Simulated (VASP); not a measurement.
The cell holds one Ge (diamond) (111) slab, with vacuum along c, ions free to move until forces fall under 0.03 eV/Å, no reconstruction beyond this cell, dipole correction on.

Given:

```yaml
crystal:
  lattice:
    - [4.07065, 0.00000, 0.00000]
    - [-2.03532, 3.52529, 0.00000]
    - [0.00000, 0.00000, 31.88020]
  atoms:
    - { symbol: Ge, position: [0.00000, 0.00000, 0.30339] }
    - { symbol: Ge, position: [0.33333, 0.66667, 0.27905] }
    - { symbol: Ge, position: [0.66667, 0.33333, 0.40859] }
    - { symbol: Ge, position: [0.00000, 0.00000, 0.38277] }
    - { symbol: Ge, position: [0.33333, 0.66667, 0.51302] }
    - { symbol: Ge, position: [0.66667, 0.33333, 0.48698] }
    - { symbol: Ge, position: [0.00000, 0.00000, 0.61723] }
    - { symbol: Ge, position: [0.33333, 0.66667, 0.59141] }
    - { symbol: Ge, position: [0.66667, 0.33333, 0.72095] }
    - { symbol: Ge, position: [0.00000, 0.00000, 0.69661] }
```

All values below come from PBE GGA, VASP's PBE PAW potentials (set 64) (plane waves; VASP). Run with 400 eV cut-off, 8×8×1 Γ-centred mesh, first-order Methfessel-Paxton smearing of 0.10 eV, potentials Ge_d.

Slab and bulk use different k-meshes, so the surface energy is good to a few per cent at best.

Problem. Predict its surface energy, work function, band gap (on the k-mesh).

Solution. 
```
Property                                                    Result
------------------------  ----------------------------------------
surface energy                                           1.09 J/m²
work function                                              4.57 eV
band gap (on the k-mesh)  none (metal, semimetal or under 0.01 eV)
```

The cell is a thin slab with vacuum, built from Ge (diamond): (111) face.
